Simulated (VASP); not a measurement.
The input files of a VASP run:

INCAR:
```
SYSTEM = Mg2Ge
PREC = Accurate
ENCUT = 400
EDIFF = 1E-6
NELM = 100
ALGO = Normal
LREAL = .FALSE.
LASPH = .TRUE.
ISMEAR = 0
SIGMA = 0.05
GGA = PE
LMAXMIX = 4
LWAVE = .FALSE.
LCHARG = .FALSE.
ISIF = 2
```

POSCAR:
```
Mg2Ge
1
    0.0000000000     3.1949599200     3.1949368643
    3.1949620192     0.0000000000     3.1950293241
    3.1950255692     3.1949486228     0.0000000000
Mg Ge
2 1
Direct
  0.2500000000   0.2500000000   0.2500000000
  0.7500000000   0.7500000000   0.7500000000
  0.0000000000   0.0000000000   0.0000000000
```

### KPOINTS
```
Automatic mesh
0
Gamma
5 5 5
0 0 0
```

POTCAR, in this order: Mg Ge_d (PBE.64 set). Program: vasp_std.

Task: Does this input run properly? What does VASP do?

Result: There is a fault: the lattice vectors carry noise near SYMPREC. VASP stops with an error: IBZKPT: not all point group operations associated with the symmetry operators of the crystalline lattice are members of the point group of the reciprocal lattice. ----> I REFUSE TO CONTINUE WITH THIS SICK JOB ... BYE!!! <----

File standard output:
```
 POSCAR found type information on POSCAR MgGe
 POSCAR found :  2 types and       3 ions
 Reading from existing POTCAR
 Reading from existing POTCAR

 -----------------------------------------------------------------------------
|                                                                             |
|           W    W    AA    RRRRR   N    N  II  N    N   GGGG   !!!           |
|           W    W   A  A   R    R  NN   N  II  NN   N  G    G  !!!           |
|           W    W  A    A  R    R  N N  N  II  N N  N  G       !!!           |
|           W WW W  AAAAAA  RRRRR   N  N N  II  N  N N  G  GGG   !            |
|           WW  WW  A    A  R   R   N   NN  II  N   NN  G    G                |
|           W    W  A    A  R    R  N    N  II  N    N   GGGG   !!!           |
|                                                                             |
|     Inconsistent Bravais lattice types found for crystalline and            |
|     reciprocal lattice:                                                     |
|                                                                             |
|        Crystalline: face-centered cubic                                     |
|        Reciprocal : body-centered tetragonal                                |
|                    (instead of body-centered cubic)                         |
|                                                                             |
|     In most cases this is due to inaccuracies in the specification of       |
|     the crytalline lattice vectors.                                         |
|                                                                             |
|     Suggested SOLUTIONS:                                                    |
|      ) Refine the lattice parameters of your structure,                     |
|      ) and/or try changing SYMPREC.                                         |
|                                                                             |
 -----------------------------------------------------------------------------

 LDA part: xc-table for (Slater+PW92), standard interpolation

 -----------------------------------------------------------------------------
|                                                                             |
|     EEEEEEE  RRRRRR   RRRRRR   OOOOOOO  RRRRRR      ###     ###     ###     |
|     E        R     R  R     R  O     O  R     R     ###     ###     ###     |
|     E        R     R  R     R  O     O  R     R     ###     ###     ###     |
|     EEEEE    RRRRRR   RRRRRR   O     O  RRRRRR       #       #       #      |
|     E        R   R    R   R    O     O  R   R                               |
|     E        R    R   R    R   O     O  R    R      ###     ###     ###     |
|     EEEEEEE  R     R  R     R  OOOOOOO  R     R     ###     ###     ###     |
|                                                                             |
|     IBZKPT: not all point group operations associated with the symmetry     |
|     operators of the crystalline lattice are members of the point group     |
|     of the reciprocal lattice.                                              |
|                                                                             |
|       ---->  I REFUSE TO CONTINUE WITH THIS SICK JOB ... BYE!!! <----       |
|                                                                             |
 -----------------------------------------------------------------------------
```

To mend it, correct POSCAR.
File POSCAR:
```
Mg2Ge
1
    0.0000000000     3.1950000000     3.1950000000
    3.1950000000     0.0000000000     3.1950000000
    3.1950000000     3.1950000000     0.0000000000
Mg Ge
2 1
Direct
  0.2500000000   0.2500000000   0.2500000000
  0.7500000000   0.7500000000   0.7500000000
  0.0000000000   0.0000000000   0.0000000000
```
The mended run (PBE GGA, plane waves, VASP's PBE PAW potentials (set 64)) converges, and its OSZICAR ends with
```
   1 F= -.82950000E+01 E0= -.82950000E+01  d E =-.258851E-09
```

The compound is Mg2Ge in the antifluorite structure. The cell was not relaxed at this level.
